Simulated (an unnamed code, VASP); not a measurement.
# LiCe in two plane-wave programs

Wanted: the spread between two codes on one cell, functional and k mesh. The cell is invented: As first built, before any earlier steps moved the atoms (in the runner's words): it takes the LiPb structure with some of its atoms replaced by other elements, volume scaled by an estimate. It may not be a known or stable phase. The cell is taken from a series of VASP runs on this material, whose earlier steps may have relaxed, scaled or displaced it; both programs get it as it stands.

Method: plane waves, with VASP 6.6.1 beside it; single point at r2SCAN with rVV10 and band structure at r2SCAN with rVV10, in the unnamed code.

In doubt: a part-filled 4f shell, where there is one, can sit in one of many states, so energies may not be the lowest and differences between runs may mislead; derivatives with an open 4f shell can jump between states, which bears on forces and vibrations.

**1. The starting structure**

Symmetry: Pm-3m, No. 221, cubic system. Conventional cell: a = 3.766 Å, b = 3.766 Å, c = 3.766 Å, α = 90.00°, β = 90.00°, γ = 90.00°. Nearest to Ce lie 8 Li at 3.26 Å. Nearest to Li lie 8 Ce at 3.26 Å. As first built, before any earlier steps moved the atoms (in the runner's words): sites of the LiPb structure (space group 166) filled with other elements, volume scaled by an estimate. Farther neighbours are not listed.

Coordinates:

```
Ce Li
1.0
     3.76570    0.00000    0.00000
     0.00000    3.76570    0.00000
     0.00000    0.00000    3.76570
Ce Li
1 1
Direct
  0.00000 0.00000 0.00000
  0.50000 0.50000 0.50000
```

**2. VASP: single point, r2SCAN with rVV10**

With cell and atoms fixed, the geometry can't cause a difference; cores, projectors, grids and the points listed under the comparison can.

Lines of VASP's logs that name or quote its potential files are left out.

Contents of INCAR:

```
SYSTEM = LiCe
PREC = Accurate
ENCUT = 650
EDIFF = 1E-06
NELM = 100
ISMEAR = 0
SIGMA = 0.05
LREAL = .FALSE.
ALGO = Normal
METAGGA = R2SCAN
LUSE_VDW = .TRUE.
IVDW_NL = 2
BPARAM = 11.95
CPARAM = 0.0093
LASPH = .TRUE.
NBANDS = 14
ISPIN = 2
MAGMOM = 1 0
LMAXMIX = 6
LORBIT = 11
LWAVE = .FALSE.
LCHARG = .TRUE.
ISIF = 2
LELF = .TRUE.
LVHAR = .TRUE.
```

Contents of POSCAR:

```
LiCe
1.0
    3.7656982000      0.0000000000      0.0000000000
    0.0000000000      3.7656982000      0.0000000000
    0.0000000000      0.0000000000      3.7656982000
Ce Li
1 1
Direct
    0.0000000000      0.0000000000      0.0000000000
    0.5000000000      0.5000000000      0.5000000000
```

Contents of KPOINTS:

```
Automatic mesh
0
Gamma
6 6 6
0 0 0
```

PAW data sets: Ce and Li_sv (PBE family, release 64).

Run with:

```console
$ mpirun -np 1 vasp_std
```

Numbers of over 12 decimals in the logs are rounded to 6 here.

The log of the run:

```text
[banner, memory and clock lines left out]
running    1 mpi-ranks, on    1 nodes
 distrk:  each k-point on    1 cores,    1 groups
 distr:  one band on    1 cores,    1 groups

 POSCAR found type information on POSCAR CeLi
 POSCAR found :  2 types and       2 ions
|                                                                             |
|               ----> ADVICE to this user running VASP <----                  |
|                                                                             |
|     You have switched on vdW-DFT.                                           |
|     This routine was written and supplied by Jiri Klimes. We recommend      |
|     that you carefully read and cite the following publications:            |
|       J. Klimes, D.R. Bowler, A. Michelides                                 |
|          J. Phys.: Cond Matt. 22 022201 (2010)                              |
|       J. Klimes, D.R. Bowler, A. Michelides                                 |
|          Phys. Rev. B. 83, 195131 (2011)                                    |
|     and references therein.                                                 |
|                                                                             |

|                                                                             |
|               ----> ADVICE to this user running VASP <----                  |
|                                                                             |
|     You enforced a specific xc type in the INCAR file but a different       |
|     [... a line on the potential file left out ...]
|     I HOPE YOU KNOW WHAT YOU ARE DOING!                                     |
|                                                                             |

 LDA part: xc-table for (None), standard interpolation
 POSCAR, INCAR and KPOINTS ok, starting setup
 FFT: planning ... GRIDC
 FFT: planning ... GRID_SOFT
 FFT: planning ... GRID
 WAVECAR not read
 entering main loop
       N       E                     dE             d eps       ncg     rms          rms(c)
Total rVV10 correction in eV:      0.3987889    17.2173546
DAV:   1     0.110629293729E+03    0.11063E+03   -0.73767E+03  1120   0.144E+03
DAV:   2    -0.213465317271E+02   -0.13198E+03   -0.12497E+03  1516   0.240E+02
DAV:   3    -0.342228952150E+02   -0.12876E+02   -0.12458E+02  1200   0.910E+01
DAV:   4    -0.366195809893E+02   -0.23967E+01   -0.22918E+01  2164   0.268E+01
DAV:   5    -0.367103814715E+02   -0.90800E-01   -0.90734E-01  1430   0.676E+00    0.706E+00
Total rVV10 correction in eV:      0.3834702    17.2173549
DAV:   6    -0.361279219430E+02    0.58246E+00   -0.32524E+01  1812   0.214E+01    0.367E+01
Total rVV10 correction in eV:      0.3957498    17.2173546
DAV:   7    -0.319695120044E+02    0.41584E+01   -0.27772E+01  1776   0.205E+01    0.664E+00
Total rVV10 correction in eV:      0.3945686    17.2173548
DAV:   8    -0.321041478956E+02   -0.13464E+00   -0.10406E+00  1624   0.722E+00    0.272E+00
Total rVV10 correction in eV:      0.3944687    17.2173548
DAV:   9    -0.321399810101E+02   -0.35833E-01   -0.12658E-01  1972   0.215E+00    0.113E+00
Total rVV10 correction in eV:      0.3957144    17.2173548
DAV:  10    -0.321836334931E+02   -0.43652E-01   -0.53740E-02  1890   0.251E+00    0.620E-01
Total rVV10 correction in eV:      0.3974074    17.2173548
DAV:  11    -0.322319159912E+02   -0.48282E-01   -0.98823E-02  1860   0.251E+00    0.332E+00
Total rVV10 correction in eV:      0.3970126    17.2173548
DAV:  12    -0.322068873979E+02    0.25029E-01   -0.17093E-02  1844   0.131E+00    0.198E+00
Total rVV10 correction in eV:      0.3968282    17.2173548
DAV:  13    -0.321910264753E+02    0.15861E-01   -0.17779E-02  1874   0.107E+00    0.352E-01
Total rVV10 correction in eV:      0.3966748    17.2173548
DAV:  14    -0.321926512057E+02   -0.16247E-02   -0.18703E-03  1848   0.399E-01    0.200E-01
Total rVV10 correction in eV:      0.3966296    17.2173548
DAV:  15    -0.321928179021E+02   -0.16670E-03   -0.44856E-04  2016   0.194E-01    0.941E-02
Total rVV10 correction in eV:      0.3966412    17.2173548
DAV:  16    -0.321930836167E+02   -0.26571E-03   -0.23183E-04  1840   0.173E-01    0.157E-01
Total rVV10 correction in eV:      0.3967839    17.2173548
DAV:  17    -0.321931327515E+02   -0.49135E-04   -0.37632E-04  1882   0.205E-01    0.684E-02
Total rVV10 correction in eV:      0.3967971    17.2173548
DAV:  18    -0.321931577326E+02   -0.24981E-04   -0.50885E-05  1482   0.542E-02    0.688E-02
Total rVV10 correction in eV:      0.3967817    17.2173548
DAV:  19    -0.321931549446E+02    0.27880E-05   -0.28642E-05  1836   0.474E-02    0.191E-02
Total rVV10 correction in eV:      0.3967797    17.2173548
DAV:  20    -0.321931598855E+02   -0.49408E-05   -0.68869E-06  1754   0.211E-02    0.140E-02
Total rVV10 correction in eV:      0.3967711    17.2173548
DAV:  21    -0.321931601880E+02   -0.30252E-06   -0.34153E-06  1766   0.171E-02
Total rVV10 correction in eV:      0.3967338    17.2173548
Total rVV10 correction in eV:      0.3967647    17.2173548
   1 F= -.32193160E+02 E0= -.32188037E+02  d E =-.102457E-01  mag=     1.6547
```

OUTCAR, selected parts (step 2):

```text
ion  position               nearest neighbor table
   1  0.000  0.000  0.000-
   2  0.500  0.500  0.500-

  LATTYP: Found a simple cubic cell.
 ALAT       =     3.7656982000

 Subroutine GETGRP returns: Found 48 space group operations
 (whereof 48 operations were pure point group operations)

The static configuration has the point symmetry O_h .

 Found     20 irreducible k-points:

   k-points           NKPTS =     20   k-points in BZ     NKDIM =     20   number of bands    NBANDS=     14

   dimension x,y,z NGX =    32 NGY =   32 NGZ =   32
   dimension x,y,z NGXF=    64 NGYF=   64 NGZF=   64

   ENCUT  =  650.0 eV  47.77 Ry    6.91 a.u.   7.83  7.83  7.83*2*pi/ulx,y,z

   NELECT =      15.0000    total number of electrons

 k-points in reciprocal lattice and weights: Automatic mesh
   0.00000000  0.00000000  0.00000000       0.005
   0.16666667  0.00000000  0.00000000       0.028
   0.33333333  0.00000000  0.00000000       0.028
   0.50000000  0.00000000  0.00000000       0.014
   0.16666667  0.16666667  0.00000000       0.056
   0.33333333  0.16666667  0.00000000       0.111
   0.50000000  0.16666667  0.00000000       0.056
   0.33333333  0.33333333  0.00000000       0.056
   0.50000000  0.33333333  0.00000000       0.056
[...]
0.50000000  0.50000000  0.33333333       0.028
   0.50000000  0.50000000  0.50000000       0.005

 average (electrostatic) potential at core
       1 -84.8717       2 -64.2191

 E-fermi :   4.8189

 spin component 1
 k-point     1 :       0.0000    0.0000    0.0000
  band No.  band energies     occupation
    ...
      7       4.0343      1.00000
      8       4.0343      1.00000
      9       4.7714      0.91012
     10       4.7714      0.91012
     11       4.7717      0.90903
     12       5.6266      0.00000
     13       5.6266      0.00000
     14       5.6273      0.00000

 k-point     2 :       0.1667    0.0000    0.0000
  band No.  band energies     occupation
    ...
      7       4.1598      1.00000
      8       4.3389      1.00000
      9       4.7716      0.90914
     10       4.7890      0.80101
     11       4.7892      0.79908
     12       5.5533      0.00000
     13       5.6447      0.00000
     14       5.6454      0.00000

 k-point     3 :       0.3333    0.0000    0.0000
  band No.  band energies     occupation
    ...
      5     -13.4002      1.00000
      6       2.0111      1.00000
      7       4.4365      1.00000
      8       4.7687      0.92212
      9       4.7752      0.89169
     10       4.8323      0.35189
     11       4.8326      0.34910
     12       5.4757      0.00000
     13       5.7136      0.00000
     14       5.7143      0.00000

 k-point     4 :       0.5000    0.0000    0.0000
  band No.  band energies     occupation
    ...
      5     -13.3839      1.00000
      6       2.4644      1.00000
      7       4.5861      1.00000
      8       4.6354      1.00000
      9       4.7840      0.83791
     10       4.8605      0.11919
     11       4.8608      0.11757
     12       5.6198      0.00000
     13       5.8111      0.00000
     14       5.8118      0.00000

 k-point     5 :       0.1667    0.1667    0.0000
  band No.  band energies     occupation
    ...
      6       1.6178      1.00000
      7       4.3111      1.00000
      8       4.5024      1.00000
      9       4.8081      0.61909
     10       4.8166      0.52546
     11       4.8420      0.25639
     12       5.4962      0.00000
     13       5.6301      0.00000
     14       5.6648      0.00000

 k-point     6 :       0.3333    0.1667    0.0000
  band No.  band energies     occupation
    ...
      4     -13.5656      1.00000
      5     -13.3852      1.00000
      6       2.4329      1.00000
      7       4.3287      1.00000
      8       4.6310      1.00000
      9       4.8546      0.15639
     10       4.9066      0.00656
     11       5.0148      0.00000
     12       5.4875      0.00000
     13       5.7256      0.00000
    ...

  Total        0.0016267      0.0016267      0.0016267      0.0000000      0.0000000     -0.0000000
  in kB        0.0488066      0.0488066      0.0488066      0.0000000      0.0000000     -0.0000000
  external PRESSURE =       0.0488066 kB  Pullay stress =       0.0000000 kB

  energy-cutoff  :      650.00
  volume of cell :       53.40
      direct lattice vectors                 reciprocal lattice vectors
     3.765698200  0.000000000  0.000000000     0.265555004  0.000000000  0.000000000
     0.000000000  3.765698200  0.000000000     0.000000000  0.265555004  0.000000000
     0.000000000  0.000000000  3.765698200     0.000000000  0.000000000  0.265555004

 POSITION                                       TOTAL-FORCE (eV/Angst)
 -----------------------------------------------------------------------------------
      0.00000      0.00000      0.00000         0.000000      0.000000      0.000000
      1.88285      1.88285      1.88285         0.000000      0.000000      0.000000
 -----------------------------------------------------------------------------------
    total drift:                                0.000000      0.000000     -0.000000

  FREE ENERGIE OF THE ION-ELECTRON SYSTEM (eV)
  ---------------------------------------------------
  free  energy   TOTEN  =       -32.1931601880 eV

  energy  without entropy=      -32.1829144944  energy(sigma->0) =      -32.18803734

 total charge
# of ion       s       p       d       f       tot
--------------------------------------------------
    1        2.143   5.659   0.806   1.047   9.655
    2        2.044   0.023   0.000   0.000   2.068
--------------------------------------------------
tot          4.188   5.682   0.806   1.047  11.723

 magnetization (x)
# of ion       s       p       d       f       tot
--------------------------------------------------
    1        0.005   0.006   0.204   0.977   1.192
    2        0.002   0.003   0.000   0.000   0.004
--------------------------------------------------
tot          0.006   0.008   0.204   0.977   1.196

[... 6 further parts left out ...]
```

SCAN-type functionals tend to overstate the moments of itinerant magnets.

[end of part 1 of 3]

[Lines on the potential files, build, host, timing and source positions are cut from VASP's logs without a mark.]

[Logs are printed without paths, hosts, clocks, repeated set-up lines and the standing remarks that a program may print on its own settings, such as how far it seeks lower states.]

[Hosts, paths, dates, database ids (printed as entryN), source tags and the programs' standing remarks are cut or masked in the printed files.]
